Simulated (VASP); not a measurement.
Set up this calculation in VASP 6.6.1, as the native input.

| Item | Value |
| --- | --- |
| Task | single point |
| Functional | PBE |
| Dispersion | D3(BJ) |
| Potentials or basis | VASP PAW PBE potentials, release 64 (C, Ge_d, H) |
| Cutoff | 520 eV |
| k mesh | 9 × 9 × 1 |
| Occupations | gaussian, width 0.02 eV |
| Spin | no spin polarisation |
| Dipole correction | yes |
| Further INCAR settings | ALGO = Fast; EDIFF = 1e-07; NBANDS = 18 |

The structure of GeH2C lies in POSCAR:

```
GeH2C
1.0
    3.2525142912      0.0000000000      0.0000000000
   -1.6262571456      2.8167600024      0.0000000000
    0.0000000000      0.0000000000     32.0000000000
C Ge H
1 1 2
Direct
    0.3333333333      0.6666666667      0.5096332159
    0.6666666667      0.3333333333      0.4904467564
    0.3333333333      0.6666666667      0.5440567117
    0.6666666667      0.3333333333      0.4421133160
```

The cell was built by a generator and needn't be a form met in nature.

The input as run:

INCAR

```
SYSTEM = GeH2C
PREC = Accurate
ENCUT = 520
EDIFF = 1E-7
ISMEAR = 0
SIGMA = 0.02
LREAL = .False.
LASPH = .True.
NELM = 60
ALGO = Fast
ISIF = 2
LWAVE = .False.
LCHARG = .False.
LDIPOL = .True.
IDIPOL = 3
DIPOL = 0.5 0.5 0.497
GGA = PE
IVDW = 12
NBANDS = 18
```

KPOINTS

```
Automatic mesh
0
Gamma
  9 9 1
  0 0 0
```

Potentials or basis: VASP PAW PBE potentials, release 64 (C, Ge_d, H).

Command:

```bash
$ cat potpaw_PBE.64/C/POTCAR potpaw_PBE.64/Ge_d/POTCAR potpaw_PBE.64/H/POTCAR > POTCAR
$ mpirun -np 1 vasp_std > vasp.out
```

Results of the run:

The largest force is 0.034 eV/Å. The band gap on the k mesh is 3.34 eV, direct and the dispersion energy per atom is -0.079 eV.

Wall time 110 s on 1 thread of Intel(R) Xeon(R) Platinum 8259CL CPU @ 2.50GHz (Skylake/Cascade Lake), with other jobs on the host, peak memory 0.41 GiB.
